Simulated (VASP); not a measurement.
Crystal: TaSn.

```
Ta Sn
1.0
     3.15410    0.00000    0.00000
    -1.57705    2.73153    0.00000
     0.00000    0.00000    5.70563
Ta Sn
1 1
Direct
  0.00000 0.00000 0.50000
  0.00000 0.00000 0.00000
```

The cell was built by a generator and needn't be a form met in nature.

- Program: VASP 6.6.1
- Task: relaxation of cell and atoms
- Functional: PBE
- Potentials or basis: VASP PAW PBE potentials, release 64 (Ta_pv, Sn_d)
- Cutoff: 520 eV
- k mesh: 7 × 7 × 4
- Occupations: gaussian, width 0.15 eV
- Spin: no spin polarisation

At the start: pressure -5.2 GPa; volume 24.58 Å³/atom.

Task: How do energy, volume and symmetry change on relaxing?

Result: Over 6 steps the energy falls by 29.2 meV/atom and the volume is 23.11 Å³/atom (-6.0 %); space group P6/mmm (No. 191, to 0.05 Å).

The path:
| step | energy change (eV) | largest force (eV/Å) | pressure (GPa) | volume (Å³) |
| --- | --- | --- | --- | --- |
| 1 | 0.0000 | 0.0000 | -5.25 | 49.16 |
| 2 | -0.0072 | 0.0000 | 6.68 | 43.64 |
| 3 | -0.0564 | 0.0000 | -0.13 | 46.19 |
| 4 | -0.0562 | 0.0000 | 0.94 | 46.02 |
| 5 | -0.0564 | 0.0000 | 0.26 | 46.12 |
| 6 | -0.0585 | 0.0000 | -0.07 | 46.22 |

Final structure:
```xyz
2
Lattice="3.0622 0.0000 0.0000 -1.5311 2.6520 0.0000 0.0000 0.0000 5.6916" Properties=species:S:1:pos:R:3 pbc="T T T"
Ta    0.0000    0.0000    2.8458
Sn    3.0622    0.0000    0.0000
```

The PBE cell relaxation behind this (2 atoms in its input) took 9.2 s of wall time on 2 MPI ranks of Intel Xeon 6975P-C (Granite Rapids). Launch command: `mpirun -np 2 vasp_std > vasp.out`. The host was shared, so the time is rough.
